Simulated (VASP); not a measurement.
Calculation: PBE GGA, VASP's PBE PAW potentials (set 64) (plane waves; VASP 6.6.1).

A VASP calculation is set up with these files.

### INCAR
```
ALGO  =  Normal
EDIFF  =  1E-7
ENCUT  =  600
GGA  =  PE
ISIF  =  2
ISMEAR  =  0
LASPH  =  .TRUE.
LCHARG  =  .FALSE.
LMAXMIX  =  6
LREAL  =  .FALSE.
LWAVE  =  .FALSE.
NELM  =  100
PREC  =  Accurate
SIGMA  =  0.05
SYSTEM  =  CeO2
```

File POSCAR:
```
CeO2
5.4909670
  0.0024875621   0.4975124250   0.4975124250
  0.4999999871   0.0000000000   0.4999999871
  0.4975124250   0.4975124250   0.0024875621
Ce O
1 2
Cartesian
  0.0000000000   0.0000000000   0.0000000000
  0.2499999935   0.2487562125   0.2499999935
  0.7499999806   0.7462686374   0.7499999806
```

**KPOINTS**
```
K-points
0
G
  6 6 6
0 0 0
```

POTCAR, in this order: Ce O (PBE.64 set). Program: vasp_std.

What VASP printed:

OSZICAR:
```
       N       E                     dE             d eps       ncg     rms          rms(c)
DAV:   1     0.239971765300E+03    0.23997E+03   -0.12798E+04  1488   0.223E+03
DAV:   2     0.108055546425E+02   -0.22917E+03   -0.22139E+03  2264   0.321E+02
DAV:   3    -0.300918692133E+02   -0.40897E+02   -0.37027E+02  1968   0.157E+02
DAV:   4    -0.317357245785E+02   -0.16439E+01   -0.16436E+01  2192   0.337E+01
DAV:   5    -0.318357967052E+02   -0.10007E+00   -0.10006E+00  2504   0.726E+00    0.291E+01
DAV:   6    -0.299580727604E+02    0.18777E+01   -0.98269E+01  2200   0.593E+01    0.292E+01
DAV:   7    -0.284248921986E+02    0.15332E+01   -0.20728E+02  2248   0.133E+02    0.207E+01
DAV:   8    -0.277581776905E+02    0.66671E+00   -0.39273E+00  1760   0.213E+01    0.140E+01
DAV:   9    -0.263443834758E+02    0.14138E+01   -0.65369E+00  2240   0.213E+01    0.212E+00
DAV:  10    -0.262978295239E+02    0.46554E-01   -0.24973E-01  2568   0.447E+00    0.148E+00
DAV:  11    -0.262682722761E+02    0.29557E-01   -0.48630E-02  2120   0.215E+00    0.123E+00
DAV:  12    -0.262360813456E+02    0.32191E-01   -0.12383E-01  2128   0.326E+00    0.622E-01
DAV:  13    -0.262383551376E+02   -0.22738E-02   -0.11728E-01  2272   0.316E+00    0.791E-01
DAV:  14    -0.262347382841E+02    0.36169E-02   -0.67502E-02  2264   0.241E+00    0.271E-01
DAV:  15    -0.262343839116E+02    0.35437E-03   -0.56771E-03  2248   0.722E-01    0.584E-02
DAV:  16    -0.262343717652E+02    0.12146E-04   -0.79234E-04  2168   0.285E-01    0.458E-02
DAV:  17    -0.262343689480E+02    0.28171E-05   -0.41772E-04  2200   0.200E-01    0.255E-02
DAV:  18    -0.262343637639E+02    0.51841E-05   -0.19268E-05  2416   0.399E-02    0.158E-02
DAV:  19    -0.262343600334E+02    0.37306E-05   -0.21551E-05  2400   0.416E-02    0.402E-03
DAV:  20    -0.262343593626E+02    0.67075E-06   -0.27482E-06  2360   0.161E-02    0.312E-03
DAV:  21    -0.262343593939E+02   -0.31258E-07   -0.82598E-08  1216   0.246E-03
   1 F= -.26234359E+02 E0= -.26234359E+02  d E =-.243145E-11
```

**OUTCAR**
```
------------------------ aborting loop because EDIFF is reached ----------------------------------------
  FORCE on cell =-STRESS in cart. coord.  units (eV):
  Direction    XX          YY          ZZ          XY          YZ          ZX
  --------------------------------------------------------------------------------------
  Total       -0.0088902     -0.0123919     -0.0088902      0.0000000      0.0000000     -0.1272226
  in kB       -0.3493372     -0.4869362     -0.3493372      0.0000000      0.0000000     -4.9991637
  external PRESSURE =      -0.3952035 kB  Pullay stress =       0.0000000 kB
  volume of cell :       40.77
      direct lattice vectors                 reciprocal lattice vectors
     0.013659121  2.731824308  2.731824308    -0.183947614  0.183027876  0.183947614
     2.745483429  0.000000000  2.745483429     0.182117289 -0.183027876  0.182117289
     2.731824308  2.731824308  0.013659121     0.183947614  0.183027876 -0.183947614
 POSITION                                       TOTAL-FORCE (eV/Angst)
 -----------------------------------------------------------------------------------
      0.00000      0.00000      0.00000         0.000000     -0.000000      0.000000
      1.37274      1.36591      1.37274         0.000000     -0.010002      0.000000
      4.11823      4.09774      4.11823        -0.000000      0.010002     -0.000000
 -----------------------------------------------------------------------------------
    total drift:                                0.000000     -0.000000      0.000000
  FREE ENERGIE OF THE ION-ELECTRON SYSTEM (eV)
  ---------------------------------------------------
  free  energy   TOTEN  =       -26.2343593939 eV

  energy  without entropy=      -26.2343593939  energy(sigma->0) =      -26.23435939
```
(Selected blocks of OUTCAR.)

The compound is CeO2 in the fluorite structure. This cell was strained or had an atom moved on purpose. The run is not spin-polarised, so no magnetic state was tried.
